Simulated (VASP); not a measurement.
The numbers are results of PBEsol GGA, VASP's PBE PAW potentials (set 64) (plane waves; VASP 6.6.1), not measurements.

VASP input:

File KPOINTS:
```
Automatic mesh
0
Gamma
10 10 10
0 0 0
```

INCAR:
```
! general
SYSTEM   =  GdBi
PREC     =  Accurate
ENCUT    =  480
LREAL    =  .False.
LASPH    =  .True.

! electronic loop
EDIFF    =  1E-7
NELM     =  100
ALGO     =  Normal
LMAXMIX  =  6

! smearing
ISMEAR   =  1
SIGMA    =  0.1

! functional
GGA      =  PS

! ions
ISIF     =  2

! output
LWAVE    =  .False.
LCHARG   =  .False.
```

**POSCAR**
```
GdBi
1
    2.1945112935     1.2670013577     3.5828183198
   -2.1945112935     1.2670013577     3.5828183198
    0.0000000000    -2.5340035451     3.5828182857
Gd Bi
1 1
Direct
  0.7499824806   0.7499824806   0.7499824806
  0.2500175194   0.2500175194   0.2500175194
```

POTCAR, in this order: Gd_3 Bi_d (PBE.64 set). Program: vasp_std.

What VASP printed:

File OUTCAR:
```
 ion  position               nearest neighbor table
   1  0.750  0.750  0.750-   2 3.10   2 3.10   2 3.10   2 3.10   2 3.10   2 3.10
   2  0.250  0.250  0.250-   1 3.10   1 3.10   1 3.10   1 3.10   1 3.10   1 3.10
  LATTYP: Found a trigonal (rhomboedric) cell.
 ALAT       =     4.3883663669
 COS(alpha) =     0.4998504525
 Subroutine PRICEL returns:
 Original cell was already a primitive cell.
 Subroutine GETGRP returns: Found  6 space group operations
The static configuration has the point symmetry C_3v.
The dynamic configuration has the point symmetry C_3v.
 Subroutine INISYM returns: Found  6 space group operations
 Subroutine IBZKPT returns following result:
 Found    116 irreducible k-points:

 Following reciprocal coordinates:
            Coordinates               Weight
  0.000000  0.000000  0.000000      1.000000
  0.100000  0.000000 -0.000000      6.000000
  0.200000  0.000000 -0.000000      6.000000
  0.300000  0.000000 -0.000000      6.000000
  0.400000  0.000000 -0.000000      6.000000
  0.500000 -0.000000 -0.000000      3.000000
  0.100000  0.100000 -0.000000      6.000000
  0.200000  0.100000 -0.000000     12.000000
  0.300000  0.100000  0.000000     12.000000
  0.400000  0.100000 -0.000000     12.000000
  0.500000  0.100000 -0.000000     12.000000
 -0.400000  0.100000  0.000000     12.000000
 -0.300000  0.100000  0.000000     12.000000
 -0.200000  0.100000  0.000000     12.000000
 -0.100000  0.100000  0.000000      6.000000
  0.200000  0.200000 -0.000000      6.000000
  0.300000  0.200000 -0.000000     12.000000
  0.400000  0.200000 -0.000000     12.000000
  0.500000  0.200000 -0.000000     12.000000
 -0.400000  0.200000  0.000000     12.000000
 -0.300000  0.200000  0.000000     12.000000
 -0.200000  0.200000  0.000000      6.000000
  0.300000  0.300000 -0.000000      6.000000
...
```

File OSZICAR:
```
       N       E                     dE             d eps       ncg     rms          rms(c)
DAV:   1     0.159143680526E+03    0.15914E+03   -0.12498E+04  3728   0.153E+03
DAV:   2    -0.159106698211E+01   -0.16073E+03   -0.15928E+03  3984   0.370E+02
DAV:   3    -0.111440970569E+02   -0.95530E+01   -0.94994E+01  4920   0.948E+01
DAV:   4    -0.113098376329E+02   -0.16574E+00   -0.16568E+00  4544   0.158E+01
DAV:   5    -0.113146575684E+02   -0.48199E-02   -0.48198E-02  5088   0.233E+00    0.220E+01
DAV:   6    -0.112458452119E+02    0.68812E-01   -0.13160E-01  5424   0.479E+00    0.132E+01
DAV:   7    -0.112426676728E+02    0.31775E-02   -0.16306E-01  5056   0.376E+00    0.668E-01
DAV:   8    -0.112393850684E+02    0.32826E-02   -0.22111E-02  5872   0.239E+00    0.923E-02
DAV:   9    -0.112394762654E+02   -0.91197E-04   -0.23474E-03  5376   0.661E-01    0.763E-02
DAV:  10    -0.112394846312E+02   -0.83658E-05   -0.10580E-04  5744   0.151E-01    0.381E-02
DAV:  11    -0.112394891438E+02   -0.45127E-05   -0.27656E-05  6296   0.131E-01    0.283E-02
DAV:  12    -0.112394883020E+02    0.84183E-06   -0.33142E-06  5448   0.324E-02    0.419E-03
DAV:  13    -0.112394883391E+02   -0.37108E-07   -0.79494E-07  5560   0.912E-03
   1 F= -.11239488E+02 E0= -.11239372E+02  d E =-.348647E-03
```

File OUTCAR:
```
------------------------ aborting loop because EDIFF is reached ----------------------------------------
  FORCE on cell =-STRESS in cart. coord.  units (eV):
  Direction    XX          YY          ZZ          XY          YZ          ZX
  --------------------------------------------------------------------------------------
  Total        0.7077564      0.7077563      0.7107818      0.0000000     -0.0000000     -0.0000000
  in kB       18.9715729     18.9715713     19.0526695      0.0000000     -0.0000013     -0.0000000
  external PRESSURE =      18.9986046 kB  Pullay stress =       0.0000000 kB
  volume of cell :       59.77
      direct lattice vectors                 reciprocal lattice vectors
     2.194511294  1.267001358  3.582818320     0.227841161  0.131544160  0.093036638
    -2.194511294  1.267001358  3.582818320    -0.227841161  0.131544160  0.093036638
     0.000000000 -2.534003545  3.582818286     0.000000000 -0.263088322  0.093036607
 POSITION                                       TOTAL-FORCE (eV/Angst)
 -----------------------------------------------------------------------------------
      0.00000     -0.00000      8.06115         0.000000     -0.000000      0.002131
      0.00000     -0.00000      2.68730         0.000000      0.000000     -0.002131
 -----------------------------------------------------------------------------------
    total drift:                                0.000000     -0.000000     -0.000009
  FREE ENERGIE OF THE ION-ELECTRON SYSTEM (eV)
  ---------------------------------------------------
  free  energy   TOTEN  =       -11.2394883391 eV

  energy  without entropy=      -11.2391396921  energy(sigma->0) =      -11.23937212
```
(Selected blocks of OUTCAR.)

File OUTCAR:
```
 val. band max:        5.7006451782   @ k =  -0.4000  -0.4000   0.1000

 cond. band min:       5.7644976086   @ k =   0.1000   0.1000   0.1000


 Fermi energy:         5.7158239679

 k-point     1 :       0.0000    0.0000    0.0000
  band No.  band energies     occupation
      1     -16.4406      2.00000
      2     -16.4406      2.00000
      3     -16.4405      2.00000
      4     -16.3746      2.00000
      5     -16.3746      2.00000
      6     -16.3066      2.00000
      7     -16.3066      2.00000
      8     -16.3066      2.00000
      9      -5.8080      2.00000
     10       6.6124     -0.00000
     11       6.6124     -0.00000
     12       6.6140     -0.00000
     13       6.6318     -0.00000
     14       6.6318     -0.00000
     15       6.6336     -0.00000
     16       7.5043     -0.00000

 k-point     2 :       0.1000    0.0000   -0.0000
  band No.  band energies     occupation
      1     -16.5549      2.00000
      2     -16.5548      2.00000
      3     -16.4712      2.00000
      4     -16.3083      2.00000
      5     -16.3083      2.00000
      6     -16.2911      2.00000
      7     -16.2549      2.00000
      8     -16.2549      2.00000
      9      -5.7042      2.00000
     10       5.2512      2.00000
     11       5.7645      0.27416
     12       5.7659      0.25933
     13       6.8563     -0.00000
     14       6.8575     -0.00000
     15       7.0141     -0.00000
     16       8.4192      0.00000

 k-point     3 :       0.2000    0.0000   -0.0000
  band No.  band energies     occupation
      1     -16.6811      2.00000
      2     -16.6810      2.00000
      3     -16.5359      2.00000
      4     -16.3035      2.00000
      5     -16.3035      2.00000
      6     -16.2652      2.00000
      7     -16.1235      2.00000
      8     -16.1235      2.00000
      9      -5.4155      2.00000
     10       3.7341      2.00000
     11       4.8792      2.00000
     12       4.8805      2.00000
     13       7.1239     -0.00000
...
```

The 4f electrons are frozen in the core of the lanthanide potential, so 4f levels and their magnetism are missing. The run is not spin-polarised and gives a metal: the band edges printed above are no gap, as bands near the Fermi energy are partly filled. Unless said otherwise, spin-orbit coupling is left out, though it shifts the bands of the heavy elements here.

The structure was generated: GdBi was first put into the alpha-GeTe type (R3m), but the cell here is practically rock salt, with six equal Gd-Bi distances and an angle close to 60°. It was compressed on purpose by 1% along each axis.
